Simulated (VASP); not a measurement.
TaTeSe, 6 atoms in the cell. The cell holds a slab with vacuum, 6 atoms: a = 3.549 Å, b = 3.549 Å, c = 24.500 Å, α = 90.00°, β = 90.00°, γ = 120.00°. The cell was built by a generator and needn't be a form met in nature. The cell isn't the ideal one: upper layer slid by (0/6, 0/6) of the cell.

- Program: VASP 6.6.1
- Task: single point
- Functional: PBE
- Dispersion: D3(BJ)
- Potentials or basis: VASP PAW PBE potentials, release 64 (Ta_pv, Se, Te)
- Cutoff: 520 eV
- k mesh: 9 × 9 × 1
- Occupations: gaussian, width 0.1 eV
- Spin: no spin polarisation
- Dipole correction: yes
- Further INCAR settings: ALGO = Fast; EDIFF = 1e-07; NBANDS = 32

Potentials or basis: VASP PAW PBE potentials, release 64 (Ta_pv, Se, Te).

The run is started by

```console
$ cat potpaw_PBE.64/Ta_pv/POTCAR potpaw_PBE.64/Se/POTCAR potpaw_PBE.64/Te/POTCAR > POTCAR
$ mpirun -np 1 vasp_std > vasp.out
```

Hardware: 1 thread of Intel(R) Xeon(R) Platinum 8488C (Sapphire Rapids), with other jobs on the host.

Q: Estimate the wall time of this run.

A: Wall time 3.2 min on 1 thread of Intel(R) Xeon(R) Platinum 8488C (Sapphire Rapids) (shared host), peak memory 0.43 GiB. Counts: scf iterations 26, k points 12.
